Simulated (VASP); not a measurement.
Data:

```xyz
3
Lattice="0.0000 3.5228 3.5228 3.5228 0.0000 3.5228 3.5228 3.5228 0.0000" Properties=species:S:1:pos:R:3 pbc="T T T"
Sr     0.0000     0.0000     0.0000
Cl     1.7614     1.7614     1.7614
Cl     5.2842     5.2842     5.2842
```

Calculation: PBE GGA, VASP's PBE PAW potentials (set 64) (plane waves; VASP). Numerical set-up: 480 eV cut-off, 6×6×6 Γ-centred mesh, Gaussian smearing of 0.050 eV, potentials Sr_sv Cl.

Energy and stress use the plane-wave basis of the starting cell.

Question: The ions, cell shape and volume at an external pressure of 30.0 GPa are relaxed. What does this cell relax into?

Answer: 
```xyz
3
Lattice="0.0000 3.1036 3.1036 3.1036 0.0000 3.1036 3.1036 3.1036 0.0000" Properties=species:S:1:pos:R:3 pbc="T T T"
Sr     0.0000     0.0000     0.0000
Cl     1.5518     1.5518     1.5518
Cl     4.6554     4.6554     4.6554
```
Space group Fm-3m (225), at a tolerance of 0.03 Å.

Question: How do energy and volume change from the first to the last step?

Answer: The energy (σ→0) changes by +613.4 meV/atom and the volume by -31.6 %, in 5 ionic steps.

| step | E(σ→0) (eV) | max force (eV/Å) | pressure (GPa) | volume (Å³) |
|---|---|---|---|---|
| 1 | -12.7908 | 0.000 | -0.02 | 87.44 |
| 2 | 3.6251 | 0.000 | 220.00 | 34.93 |
| 3 | -11.5307 | 0.000 | 22.46 | 63.35 |
| 4 | -11.1810 | 0.000 | 27.08 | 61.08 |
| 5 | -10.9507 | 0.000 | 30.06 | 59.79 |

The compound is SrCl2 in the fluorite structure. This run relaxes it under an external pressure of 30 GPa. Symmetry was kept, so distortions that lower it aren't found, nor are changes of phase. Real SrCl2 leaves the fluorite structure for the denser cotunnite type well below this pressure, so the relaxed cell is a hypothetical compressed fluorite phase, not the stable one.
